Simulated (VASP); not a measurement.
# Nb in VASP: single point with LDA

Aim: the single point of Nb with LDA.

Program: VASP 6.6.1. These are calculated values, not measurements. Logs are shortened: lines on timing, memory, paths and dates and some standing lists are left out, and cuts for length are marked.

**1. Starting point**

The cell holds a slab with vacuum, 1 atom: a = 2.904 Å, b = 2.904 Å, c = 14.000 Å, α = 90.00°, β = 90.00°, γ = 120.00°.

The cell was built by a generator and needn't be a form met in nature.

**2. Single point, LDA, collinear spin, typed start**

INCAR

```
SYSTEM = Nb
ALGO = Normal
EDIFF = 1E-6
ENCUT = 520
GGA = CA
ISIF = 2
ISMEAR = -1
ISPIN = 2
LASPH = .True.
LCHARG = .True.
LELF = .True.
LMAXMIX = 4
LORBIT = 11
LREAL = .False.
LVHAR = .True.
LWAVE = .False.
MAGMOM = 0.3
NBANDS = 16
NELM = 150
PREC = Accurate
SIGMA = 0.1
```

KPOINTS

```
k-points
0
Gamma
  21 21 1
  0 0 0
```

POSCAR

```
Nb
1.0
    2.9040000000      0.0000000000      0.0000000000
   -1.4520000000      2.5149380000      0.0000000000
    0.0000000000      0.0000000000     14.0000000000
Nb
1
Direct
    0.0000000000      0.0000000000      0.5000000000
```

Potentials or basis: VASP PAW LDA potentials, release 64 (Nb_sv).

Launch:

```console
cat potpaw_LDA.64/Nb_sv/POTCAR > POTCAR
mpirun -np 1 vasp_std > vasp.out
```

OUTCAR:

```text
SYSTEM = Nb
   EDIFF = 1E-6
   ENCUT = 520
   GGA = CA
   ISIF = 2
   ISMEAR = -1
   ISPIN = 2
   LASPH = .True.
   LORBIT = 11
   LREAL = .False.
   NELM = 150
   PREC = Accurate

 ion  position               nearest neighbor table
   1  0.000  0.000  0.500-

  LATTYP: Found a hexagonal cell.
 ALAT       =     2.9040000000
 C/A-ratio  =     4.8209366391

  Lattice vectors:

 A1 = (   2.9040000000,   0.0000000000,   0.0000000000)
 A2 = (  -1.4520000000,   2.5149380000,   0.0000000000)
 A3 = (   0.0000000000,   0.0000000000,  14.0000000000)

Analysis of symmetry for initial positions (statically):
=====================================================================
 Subroutine PRICEL returns:
 Original cell was already a primitive cell.

 Routine SETGRP: Setting up the symmetry group for a
 hexagonal supercell.

 Subroutine GETGRP returns: Found 24 space group operations
 (whereof 24 operations were pure point group operations)
 out of a pool of 24 trial point group operations.

The static configuration has the point symmetry D_6h.

Analysis of symmetry for dynamics (positions and initial velocities):
=====================================================================
 Subroutine PRICEL returns:
 Original cell was already a primitive cell.

 Routine SETGRP: Setting up the symmetry group for a
 hexagonal supercell.

 Subroutine GETGRP returns: Found 24 space group operations
 (whereof 24 operations were pure point group operations)
 out of a pool of 24 trial point group operations.

The dynamic configuration has the point symmetry D_6h.

Analysis of structural, dynamic, and magnetic symmetry:
=====================================================================
 Subroutine PRICEL returns:
 Original cell was already a primitive cell.

 Routine SETGRP: Setting up the symmetry group for a
 hexagonal supercell.

 Subroutine GETGRP returns: Found 24 space group operations
 (whereof 24 operations were pure point group operations)
 out of a pool of 24 trial point group operations.

The overall configuration has the point symmetry D_6h.

 Subroutine INISYM returns: Found 24 space group operations
 (whereof 24 operations are pure point group operations),
 and found     1 'primitive' translations

----------------------------------------------------------------------------------------

                                     Primitive cell

  volume of cell :     102.2473

  direct lattice vectors                    reciprocal lattice vectors
     2.904000000  0.000000000  0.000000000     0.344352617  0.198812058  0.000000000
    -1.452000000  2.514938000  0.000000000     0.000000000  0.397624116  0.000000000
     0.000000000  0.000000000 14.000000000     0.000000000  0.000000000  0.071428571

  length of vectors
     2.904000000  2.904000197 14.000000000     0.397624143  0.397624116  0.071428571

  position of ions in fractional coordinates (direct lattice)
     0.000000000  0.000000000  0.500000000

  ion indices of the primitive-cell ions
   primitive index   ion index
                 1           1

----------------------------------------------------------------------------------------

 KPOINTS: k-points

Automatic generation of k-mesh.
 Grid dimensions read from file:
 generate k-points for:   21   21    1

 Generating k-lattice:

  Cartesian coordinates                     Fractional coordinates (reciprocal lattice)
     0.016397744  0.009467241  0.000000000     0.047619048 -0.000000000  0.000000000
     0.000000000  0.018934482  0.000000000     0.000000000  0.047619048  0.000000000
     0.000000000  0.000000000  0.071428571     0.000000000  0.000000000  1.000000000

  Length of vectors
     0.018934483  0.018934482  0.071428571

  Shift w.r.t. Gamma in fractional coordinates (k-lattice)
     0.000000000  0.000000000  0.000000000

 Subroutine IBZKPT returns following result:
 ===========================================

 Found     48 irreducible k-points:

 Following reciprocal coordinates:
            Coordinates               Weight
  0.000000  0.000000  0.000000      1.000000
  0.047619  0.000000  0.000000      6.000000
  0.095238  0.000000  0.000000      6.000000
  0.142857  0.000000  0.000000      6.000000
  0.190476  0.000000  0.000000      6.000000
  0.238095  0.000000  0.000000      6.000000
[... 16 lines left out ...]
  0.142857  0.095238  0.000000     12.000000
  0.190476  0.095238  0.000000     12.000000
 [... further k-points ...]
   k-points           NKPTS =     48   k-points in BZ     NKDIM =     48   number of bands    NBANDS=     16
   number of dos      NEDOS =    301   number of ions     NIONS =      1
   total plane-waves  NPLWV =  62208
   dimension x,y,z NGX =    24 NGY =   24 NGZ =  108
   dimension x,y,z NGXF=    48 NGYF=   48 NGZF=  216
   ions per type =               1
   NGX,Y,Z   is equivalent  to a cutoff of  13.74, 13.74, 12.82 a.u.
   NGXF,Y,Z  is equivalent  to a cutoff of  27.48, 27.48, 25.65 a.u.
 SYSTEM =  Nb
   PREC   = accura    normal or accurate (medium, high low for compatibility)
   ISTART =      0    job   : 0-new  1-cont  2-samecut
   ICHARG =      2    charge: 1-file 2-atom 10-const
   ISPIN  =      2    spin polarized calculation?
   LNONCOLLINEAR =      F non collinear calculations
   LSORBIT =      F    spin-orbit coupling
   LASPH  =      T    aspherical Exc in radial PAW
   ENCUT  =  520.0 eV  38.22 Ry    6.18 a.u.   5.40  5.40 26.03*2*pi/ulx,y,z
   NELM   =    150;   NELMIN=  2; NELMDL= -5     # of ELM steps
   EDIFF  = 0.1E-05   stopping-criterion for ELM
   LREAL  =      F    real-space projection
   EDIFFG = 0.1E-04   stopping-criterion for IOM
   NSW    =      0    number of steps for IOM
   IBRION =     -1    ionic relax: 0-MD 1-quasi-New 2-CG
   NFREE  =      0    steps in history (QN), initial steepest desc. (CG)
   ISIF   =      2    stress and relaxation
   ISYM   =      2    0-nonsym 1-usesym 2-fastsym
   POTIM  = 0.5000    time-step for ionic-motion
   TEBEG  =    0.0;   TEEND  =   0.0 temperature during run
   PSTRESS=    0.0 pullay stress
   NELECT =      13.0000    total number of electrons
   NUPDOWN=      -1.0000    fix difference up-down
   EMIN   =  10.00;   EMAX   =-10.00  energy-range for DOS
   EFERMI =   0.00;   METHOD = LEGACY
   ISMEAR =    -1;   SIGMA  =   0.10  broadening in eV -4-tet -1-fermi 0-gaus
   EFERMI_NEDOS =   21; number of points for ismear=-14 and -15
   IALGO  =     38    algorithm
   IMIX   =      4    mixing-type and parameters
     AMIX     =   0.40;   BMIX     =  1.00
     AMIX_MAG =   1.60;   BMIX_MAG =  1.00
  volume/ion in A,a.u.               =     102.25       690.00
  Fermi-wavevector in a.u.,A,eV,Ry     =   0.823200  1.555622  9.220098  0.677658
  Thomas-Fermi vector in A             =   1.934668
   LORBIT       =     11    0 simple, 1 ext, 2 COOP (PROOUT), +10 PAW based schemes
   GGA     = CA    functional components
   LHFCALC =     F    Hartree Fock is set to
   AEXX    =    0.0000 exact exchange contribution
   IVDW    =     0    specifies the selected vdW correction
   LEPSILON=     F    determine dielectric tensor
   LRPA    =     F    only Hartree local field effects (RPA)
 spin polarized calculation
  energy-cutoff  :      520.00
  volume of cell :      102.25
 maximum number of plane-waves:      2813
 NGX is ok and might be reduce to    24
   NGX = 11   NGY = 11   NGZ = 53

 number of electron      13.0000001 magnetization       0.0029672

 number of electron      13.0000001 magnetization      -0.0002161

 Free energy of the ion-electron system (eV)
  ---------------------------------------------------
  ext. energy  EPLUGINS =         0.00000000
  ---------------------------------------------------
  free energy    TOTEN  =        -8.52872974 eV

  energy without entropy =       -8.46421253  energy(sigma->0) =       -8.49647114

 E-fermi :  -1.8931     XC(G=0):  -3.7511

 val. band max:       -1.9160114303   @ k =   0.1429   0.1429   0.0000
 cond. band min:      -1.8713136770   @ k =   0.0952   0.0952   0.0000
 fundamental gap:      0.0446977533
 Fermi energy:        -1.8930956704

 spin component 1

 k-point     1 :       0.0000    0.0000    0.0000
  band No.  band energies     occupation
      1     -56.6281      1.00000
      2     -32.9899      1.00000
      3     -32.1022      1.00000
      4     -32.1022      1.00000
      5      -6.1991      1.00000
      6      -2.8409      0.99992
[... 8 lines left out ...]
     15       6.8788      0.00000
     16       8.3869      0.00000

 k-point     2 :       0.0476    0.0000    0.0000
  band No.  band energies     occupation
      1     -56.6243      1.00000
      2     -32.9861      1.00000
      3     -32.1290      1.00000
      4     -32.1082      1.00000
      5      -6.1095      1.00000
      6      -2.8024      0.99989
[... 8 lines left out ...]
     15       6.9629      0.00000
     16       8.4295      0.00000
[... 387 lines left out ...]
      5      -4.7261      1.00000
      6      -2.4084      0.99425
[... 8 lines left out ...]
     15       8.2834      0.00000
     16       9.1737      0.00000

 k-point    24 :       0.1905    0.0952    0.0000
  band No.  band energies     occupation
      1     -56.5403      1.00000
      2     -32.9027      1.00000
      3     -32.6718      1.00000
      4     -32.2632      1.00000
      5      -4.2753      1.00000
      6      -2.5272      0.99824
[... 8 lines left out ...]
     15       8.8349      0.00000
     16       9.5245      0.00000

 [... further k-points ...]

 spin component 2

 k-point     1 :       0.0000    0.0000    0.0000
  band No.  band energies     occupation
      1     -56.6281      1.00000
      2     -32.9899      1.00000
      3     -32.1022      1.00000
      4     -32.1022      1.00000
      5      -6.1992      1.00000
      6      -2.8410      0.99992
[... 8 lines left out ...]
     15       6.8801      0.00000
     16       8.3875      0.00000

 k-point     2 :       0.0476    0.0000    0.0000
  band No.  band energies     occupation
      1     -56.6243      1.00000
      2     -32.9862      1.00000
      3     -32.1290      1.00000
      4     -32.1082      1.00000
      5      -6.1096      1.00000
      6      -2.8025      0.99989
[... 8 lines left out ...]
     15       6.9642      0.00000
     16       8.4300      0.00000
[... 387 lines left out ...]
      5      -4.7262      1.00000
      6      -2.4085      0.99426
[... 8 lines left out ...]
     15       8.2847      0.00000
     16       9.1742      0.00000

 k-point    24 :       0.1905    0.0952    0.0000
  band No.  band energies     occupation
      1     -56.5403      1.00000
      2     -32.9028      1.00000
      3     -32.6719      1.00000
      4     -32.2632      1.00000
      5      -4.2754      1.00000
      6      -2.5273      0.99824
[... 8 lines left out ...]
     15       8.8362      0.00000
     16       9.5251      0.00000

 [... further k-points ...]
[... 5 lines left out ...]
  --------------------------------------------------------------------------------------
  -------------------------------------------------------------------------------------
  Total       -4.6495600     -4.6495609     -0.0123298      0.0000000      0.0000000      0.0000000
  in kB      -72.8568703    -72.8568835     -0.1932027      0.0000000      0.0000000      0.0000000
  external PRESSURE =     -48.6356521 kB  Pullay stress =       0.0000000 kB

 VOLUME and BASIS-vectors are now :
 -----------------------------------------------------------------------------
  energy-cutoff  :      520.00
  volume of cell :      102.25
      direct lattice vectors                 reciprocal lattice vectors
     2.904000000  0.000000000  0.000000000     0.344352617  0.198812058  0.000000000
    -1.452000000  2.514938000  0.000000000     0.000000000  0.397624116  0.000000000
     0.000000000  0.000000000 14.000000000     0.000000000  0.000000000  0.071428571

 POSITION                                       TOTAL-FORCE (eV/Angst)
 -----------------------------------------------------------------------------------
      0.00000      0.00000      7.00000         0.000000      0.000000      0.000000
 -----------------------------------------------------------------------------------
    total drift:                                0.000000      0.000000      0.000000

  FREE ENERGIE OF THE ION-ELECTRON SYSTEM (eV)
  ---------------------------------------------------
  free  energy   TOTEN  =        -8.5287297437 eV

  energy  without entropy=       -8.4642125336  energy(sigma->0) =       -8.49647114

 total charge

# of ion       s       p       d       tot
------------------------------------------
    1        2.212   5.933   2.474  10.619

 magnetization (x)

# of ion       s       p       d       tot
------------------------------------------
    1       -0.000  -0.000  -0.000  -0.000
```

It took 2.3 min on 1 thread of Intel Xeon Platinum 8488C (Sapphire Rapids), shared host; peak memory 0.28 GiB.

What came out:

- Free energy: -8.5287 eV
- Band gap on the k mesh: none (metal or under the smearing width)
- Net moment: 0.00 μB per cell
- Valence electrons inside the program's atomic spheres: Nb 10.62

Levels at points of the mesh, in eV from the Fermi level:
Spin up:
| k point | band 4 | band 5 | band 6 | band 7 | band 8 | band 9 |
| --- | --- | --- | --- | --- | --- | --- |
| (0.00, 0.00, 0.00) | -30.21 | -4.31 | -0.95 | 0.49 | 0.49 | 0.62 |
Spin down:
| k point | band 2 | band 3 | band 4 | band 5 | band 6 | band 7 | band 8 | band 9 | band 10 | band 11 |
| --- | --- | --- | --- | --- | --- | --- | --- | --- | --- | --- |
| (0.00, 0.00, 0.00) | -31.10 | -30.21 | -30.21 | -4.31 | -0.95 | 0.49 | 0.49 | 0.62 | 3.15 | 3.15 |
